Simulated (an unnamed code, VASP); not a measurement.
# Si2HCl (H-SiSi-Cl chair bilayer, AB): VASP beside the unnamed code, part 2 of 2

Aim: how closely do two programs agree when they are given the same cell, functional and k mesh? The cell is taken from a series of runs on this material, whose earlier steps may have relaxed, scaled, displaced or heated it; both programs get it as it stands.

VASP 6.6.1 and the unnamed code.

So far: Starting point; VASP: single point, PBE with D3(BJ).

### Step 3. The unnamed code: single point, PBE with D3(BJ)

Level of this step: the unnamed code beside VASP: Kohn-Sham DFT, plane waves, PBE with D3(BJ) (unnamed code).

The unnamed code runs on its default PAW (the set named soft_2) files.

The same cell, functional, mesh and smearing now go to the unnamed code, which takes its cutoff from its data sets.

input.yaml

```yaml
crystal:
  lattice:
    - [3.8771028905, 0.0, 0.0]
    - [-1.9385514453, 3.3576695963, 0.0]
    - [0.0, 0.0, 28.7593684081]
  atoms:
    - { symbol: Cl, position: [0.6666666667, 0.3333333333, 0.3129415039] }
    - { symbol: Si, position: [0.6666666667, 0.3333333333, 0.3849576247] }
    - { symbol: Si, position: [0.3333333333, 0.6666666667, 0.4103281657] }
    - { symbol: H, position: [0.3333333333, 0.6666666667, 0.4625368813] }
    - { symbol: Cl, position: [0.0, 0.0, 0.5373437345] }
    - { symbol: Si, position: [0.0, 0.0, 0.6093495189] }
    - { symbol: Si, position: [0.6666666667, 0.3333333333, 0.6347558128] }
    - { symbol: H, position: [0.6666666667, 0.3333333333, 0.6870584961] }
kpoints:
  mp_grid: { grid: [18, 18, 1] }
  band_path:
    path: [[0, 0, 0], [0.5, 0, 0], [0.33333333, 0.33333333, 0], [0, 0, 0]]
    npoints: 16
hamiltonian:
  xc: pbe
  dispersion: d3bj
scf:
  occupations: { method: fermi_dirac, width: 0.05 }
  convergence: { dr2_threshold: 1.0e-10 }
efield:
  axis: 3
  dipole_correction: true
  ramp_position: 0.97
  ramp_width: 0.06
  amplitude: 0
output:
  dos: { projected: true, e_range: [-6, 5] }
  bader: true
  write_potential: true
  write_density: true
  volumetric_format: npy
  elf: true
```

Launch:

```bash
dft run input.yaml --threads 2 --pin off --max-ram 3072MiB --backend cpu --events-out ev --progress --plain --runs-dir out
```

Numbers of over 12 decimals in the logs are rounded to 6 here.

Log:

```text
Engine: dft, aarch64-unknown-linux-gnu
Pseudopotentials: kind: paw
Pseudopotential: Cl, paw, valence charge 7, recommended cutoff 420 eV (normal), Cl.paw
Pseudopotential: Si, paw, valence charge 4, recommended cutoff 420 eV (normal), Si.paw
Pseudopotential: H, paw, valence charge 1, recommended cutoff 420 eV (normal), H.paw
Functional definition: PBE
  parameter kappa = 0.804
  parameter beta = 0.066725
  exchange = pbe_x(kappa = kappa, mu = beta*pi^2/3)
  correlation = pbe_c(beta = beta)
Crystal: 8 atoms, lattice volume = 374.390 Å³
Basis set: ecut = 420 eV, 7357 PW (Γ)
Bands: 24, of which v1, the nominal top of the filled ones, is band 16 counted from 1 (15 counted from 0)
Symmetry: 6 space group operations
Space group: P3m1 (ITA 156), of the structure as read, at distance tolerance 7.2e-5 Å
k-points: 37 of 324 (time reversal used)
Non-local potential: Cl, projectors of the file, l = 0: 2, l = 1: 2, l = 2: 2
Non-local potential: Si, projectors of the file, l = 0: 2, l = 1: 2, l = 2: 2
Non-local potential: H, projectors of the file, l = 0: 2, l = 1: 1
PAW form: soft (Blöchl's): semilocal exchange-correlation on the pseudo side does not see the compensation charge
PAW one-centre angular grid: Cl, 110 points (default); XC on 64 Gauss nodes
PAW one-centre angular grid: Si, 110 points (default); XC on 64 Gauss nodes
PAW one-centre angular grid: H, 110 points (default); XC on 64 Gauss nodes
Initial density: superposition of atomic densities (neutral atoms: chi_scale 0, normalization atom), corrected by the library's trained network
Initial wavefunctions: pseudopotential atomic-orbital guess
Functional: x = pbe(κ = 0.804, μ = 0.219515), c = pbe(β = 0.066725)
SCF iter   1: F=—  HF=-4737.698984 eV  |F-HF|=—  |Δ(HF+E_count)|=         —  Δρ=1.73e-3  dr2=2.94e-2  ethr=1.77e-3  p=0.164 e·Å  D=7.90e-2 V/Å  ΔV_dip=-2.27 eV  dr2_dipole=3.81e-4  V_vac-E_F(+/−)=3.38/5.66 eV  ⟨swp⟩=9.7  Hψ=6284  notcnv=0  defer=5
efield: sawtooth ramp at fractional position 0.9700 (set: `efield.ramp_position`, or a place that a band, a saddle search or an elastic batch's reference lends), width 0.0600; the density the first Hamiltonian is built on has a dipole p = 0.164 e·Å; the dipole correction subtracts the counter field D = 7.90e-2 V/Å, which shifts the + side's vacuum level by -2.27 eV against the − side's; the planar-averaged density in the ramp window peaks in size at 2.9e-6 e/Å³
preconditioner: auto → none  [insulator: Δε(μ)=1.034 eV  Ē_g=9.033 eV  σ=0.050 eV  W_gap=1.00  n_scr=16 (ndim 8)  ℏωp=10.5 eV  f_vac=0.540  D(μ)=0.00/eV (n_scr^D=0)  ε∞_Penn≈2.4]
SCF iter   2: F=—  HF=-4737.694891 eV  |F-HF|=—  |Δ(HF+E_count)|=   4.09e-3  Δρ=9.19e-4  dr2=1.36e-2  ethr=9.18e-5  p=0.144 e·Å  D=6.94e-2 V/Å  ΔV_dip=-2.00 eV  dr2_dipole=4.03e-3  V_vac-E_F(+/−)=3.53/5.53 eV  ⟨swp⟩=3.1  Hψ=1948  notcnv=0  defer=87
SCF iter   3: F=—  HF=-4737.693057 eV  |F-HF|=—  |Δ(HF+E_count)|=   1.83e-3  Δρ=7.57e-4  dr2=5.82e-3  ethr=4.26e-5  p=0.182 e·Å  D=8.79e-2 V/Å  ΔV_dip=-2.53 eV  dr2_dipole=1.92e-3  V_vac-E_F(+/−)=3.28/5.80 eV  ⟨swp⟩=3.2  Hψ=1481  notcnv=0  defer=87
SCF iter   4: F=—  HF=-4737.692372 eV  |F-HF|=—  |Δ(HF+E_count)|=   6.85e-4  Δρ=3.38e-4  dr2=6.46e-4  ethr=1.82e-5  p=0.168 e·Å  D=8.11e-2 V/Å  ΔV_dip=-2.33 eV  dr2_dipole=1.37e-5  V_vac-E_F(+/−)=3.36/5.69 eV  ⟨swp⟩=1.3  Hψ=1211  notcnv=0  defer=85
SCF iter   5: F=—  HF=-4737.692497 eV  |F-HF|=—  |Δ(HF+E_count)|=   1.25e-4  Δρ=1.50e-4  dr2=7.94e-5  ethr=2.02e-6  p=0.167 e·Å  D=8.09e-2 V/Å  ΔV_dip=-2.33 eV  dr2_dipole=2.43e-6  V_vac-E_F(+/−)=3.36/5.69 eV  ⟨swp⟩=2.1  Hψ=1098  notcnv=0  defer=85
SCF iter   6: F=—  HF=-4737.692594 eV  |F-HF|=—  |Δ(HF+E_count)|=   9.62e-5  Δρ=3.91e-5  dr2=7.88e-6  ethr=2.48e-7  p=0.167 e·Å  D=8.09e-2 V/Å  ΔV_dip=-2.33 eV  dr2_dipole=1.15e-7  V_vac-E_F(+/−)=3.37/5.69 eV  ⟨swp⟩=2.0  Hψ=1306  notcnv=0  defer=85
SCF iter   7: F=—  HF=-4737.692607 eV  |F-HF|=—  |Δ(HF+E_count)|=   1.31e-5  Δρ=1.88e-5  dr2=6.51e-6  ethr=2.46e-8  p=0.167 e·Å  D=8.08e-2 V/Å  ΔV_dip=-2.32 eV  dr2_dipole=5.70e-8  V_vac-E_F(+/−)=3.37/5.69 eV  ⟨swp⟩=2.0  Hψ=1222  notcnv=0  defer=85
SCF iter   8: F=—  HF=-4737.692605 eV  |F-HF|=—  |Δ(HF+E_count)|=   1.89e-6  Δρ=7.59e-6  dr2=2.01e-7  ethr=2.03e-8  p=0.167 e·Å  D=8.07e-2 V/Å  ΔV_dip=-2.32 eV  dr2_dipole=1.05e-8  V_vac-E_F(+/−)=3.37/5.69 eV  ⟨swp⟩=2.0  Hψ=942  notcnv=0  defer=85
SCF iter   9: F=—  HF=-4737.692575 eV  |F-HF|=—  |Δ(HF+E_count)|=   3.00e-5  Δρ=3.57e-6  dr2=3.26e-8  ethr=6.27e-10  p=0.167 e·Å  D=8.07e-2 V/Å  ΔV_dip=-2.32 eV  dr2_dipole=3.10e-10  V_vac-E_F(+/−)=3.37/5.69 eV  ⟨swp⟩=2.0  Hψ=1306  notcnv=0  defer=86
SCF iter  10: F=—  HF=-4737.692575 eV  |F-HF|=—  |Δ(HF+E_count)|=   7.39e-8  Δρ=1.18e-6  dr2=3.24e-9  ethr=1.02e-10  p=0.167 e·Å  D=8.07e-2 V/Å  ΔV_dip=-2.32 eV  dr2_dipole=7.68e-12  V_vac-E_F(+/−)=3.37/5.69 eV  ⟨swp⟩=2.0  Hψ=1320  notcnv=0  defer=86
SCF iter  11: F=—  HF=-4737.692575 eV  |F-HF|=—  |Δ(HF+E_count)|=   1.09e-8  Δρ=2.34e-7  dr2=3.01e-10  ethr=1.01e-11  p=0.167 e·Å  D=8.07e-2 V/Å  ΔV_dip=-2.32 eV  dr2_dipole=6.17e-11  V_vac-E_F(+/−)=3.37/5.69 eV  ⟨swp⟩=2.0  Hψ=1371  notcnv=0  defer=86
SCF iter  12: F=—  HF=-4737.692575 eV  |F-HF|=—  |Δ(HF+E_count)|=  5.35e-10  Δρ=1.52e-7  dr2=4.40e-10  ethr=1.00e-12  p=0.167 e·Å  D=8.07e-2 V/Å  ΔV_dip=-2.32 eV  dr2_dipole=2.04e-10  V_vac-E_F(+/−)=3.37/5.69 eV  ⟨swp⟩=11.4  Hψ=3407  notcnv=0
SCF iter  13: F=-4737.692575 eV  HF=-4737.692575 eV  |F-HF|=8.19e-12  |Δ(HF+E_count)|=  7.37e-11  Δρ=3.13e-8  dr2=4.52e-12  ethr=1.00e-12  p=0.167 e·Å  D=8.07e-2 V/Å  ΔV_dip=-2.32 eV  dr2_dipole=6.72e-13  V_vac-E_F(+/−)=3.37/5.69 eV  ⟨swp⟩=1.8  Hψ=2129  notcnv=0
SCF 1 converged in 13 iterations: F = -4737.692575 eV  dr2 = 4.52e-12
  greatest PAW one-centre occupation: 0.911 electrons in one spin orbital (limit 2), on the Cl atom at site 4 (counted from 0), in its partial waves of l = 0
NSCF: frozen V_eff on 49 k-points
efield: sawtooth ramp at fractional position 0.9700 (kept from the solve that this one continues, or follows in the run), width 0.0600; the density the first Hamiltonian is built on has a dipole p = 0.167 e·Å; the dipole correction subtracts the counter field D = 8.07e-2 V/Å, which shifts the + side's vacuum level by -2.32 eV against the − side's; the planar-averaged density in the ramp window peaks in size at 9.2e-7 e/Å³
WARN: The output density's exchange-correlation potential varies sharply where the density is thin. Do not read a vacuum level from v_tot or v_xc, or from such a field of the output density. On a cell that repeats whose density bears no net charge and no dipole along the vacuum's axis use v_es (v_loc + v_h of the components); under efield.dipole_correction with no amplitude use v_es + v_field, which holds any externa [...]
SCF converged after 13 iterations
Free energy (F): -4737.692575 eV
Harris-Foulkes:  -4737.692575 eV  (|F-HF|=8.19e-12)
Internal energy: -4737.692539 eV  (E = F + TS)
E sigma→0 (E₀):  -4737.692557 eV
Entropy (-TS):   -0.000036 eV (-0.005 meV/atom)
Fermi energy:    -0.889398 eV
Dipole field:    D = 0.080691 V/Å  (p = 0.166950 e·Å, saw-weighted, corrected)
Work function:   Φ+ = 3.3692 eV   Φ− = 5.6898 eV
Levels:          The Fermi level and band energies are counted from a zero that moves with the ramp; work functions are not
--- Per-component energies (eV) ---
  E_band       = -236.638817
  E_kinetic    = 510.470250
  E_local      = -11995.935336  (includes V_loc(G=0)·N_el)
  E_nonlocal   = 163.569822
  E_hartree    = 5770.382472
  E_xc         = -451.737608
  E_vxc        = -452.366114  (∫ρ·V_xc dr)
  E_paw        = -3370.725886  (= ΣΔE_a)
  E_vpaw       = -4.872843  (= ΣTr[D̂ρ^β])
  E_aug_tail   = -0.002240  (compensation charges beyond the density's cutoff)
  E_efield     = 0.006736  (sawtooth field / dipole correction)
  E_vefield    = 1.732682  (∫n·V_field dr)
  E_ewald      = 4637.479343
  E_disp       = -1.200091  (pairwise vdW)
  E_smearing   = -0.000036  (= −TS)
  E_closure    = 0.000000  (closes the sum)
  Σ components = -4737.692575   (vs F -4737.692575, Δ=0.00e0)
--- Band table (eV; the first three rows and the last of 37) ---
  k-point 0: bands = [... 12 lower, -2.4155, -2.4155, -1.2089, -1.2089, -0.5355, 0.6571, 1.3015, 1.3015, ... 4 higher]
  k-point 1: bands = [... 12 lower, -2.6881, -2.4749, -1.4809, -1.2680, -0.3303, 0.8624, 1.2465, 1.4300, ... 4 higher]
  k-point 2: bands = [... 12 lower, -3.2357, -2.6281, -2.0274, -1.4206, -0.0232, 1.1283, 1.1832, 1.7772, ... 4 higher]
  k-point 36: bands = [... 12 lower, -4.6714, -4.6324, -3.5385, -3.3840, 1.0827, 1.9458, 2.2576, 2.7935, ... 4 higher]
--- Bader charges: 8 sites ---
  site symbol  charge [e]  shift [e]
     0     Cl     -0.7254     0.0041
     1     Si      0.6826     0.0022
     2     Si      0.6698     0.0097
     3      H     -0.6202     0.0035
     4     Cl     -0.7312     0.0041
     5     Si      0.6853     0.0018
     6     Si      0.6670     0.0094
     7      H     -0.6279     0.0035
  estimated error of the sums over rays = 5.5e-4 e
```

It took 2.4 min on 2 threads of Arm Neoverse N1, shared host.

### Step 4. Side by side

Known differences besides the potentials themselves: the cutoff is 420 eV in the unnamed code and 400 eV in VASP. Total energies have different zeros and are not compared.

Both answers:

```tsv
quantity	unnamed code	VASP	difference
gap on the k mesh (eV)	0.673	0.695	-0.021
```

A gap on the mesh is an upper bound, since the band edges may lie between its points. Where the cell holds vacuum, a pressure given here is an average over it and none of the material.

### Step 5. Summary of results

| Item | Value |
| --- | --- |
| difference in gap on the k mesh (single point, PBE with D3(BJ)) | -0.021 eV |

In words: The difference in gap on the k mesh is -0.021 eV (single point, PBE with D3(BJ)), within the 0.08 eV picked in this series as the mark of a large difference. Such differences can come from data sets, numerical settings and the points named under the comparisons, not from the functional's error against experiment.

[Lines on the potential files, build, host, timing and source positions are cut from VASP's logs without a mark.]

[Logs are printed without paths, hosts, clocks, repeated set-up lines and the standing remarks that a program may print on its own settings, such as how far it seeks lower states.]

[Hosts, paths, dates, database ids (printed as entryN), source tags and the programs' standing remarks are cut or masked in the printed files.]

[VASP runs that did not converge can be left out without a line of their own.]
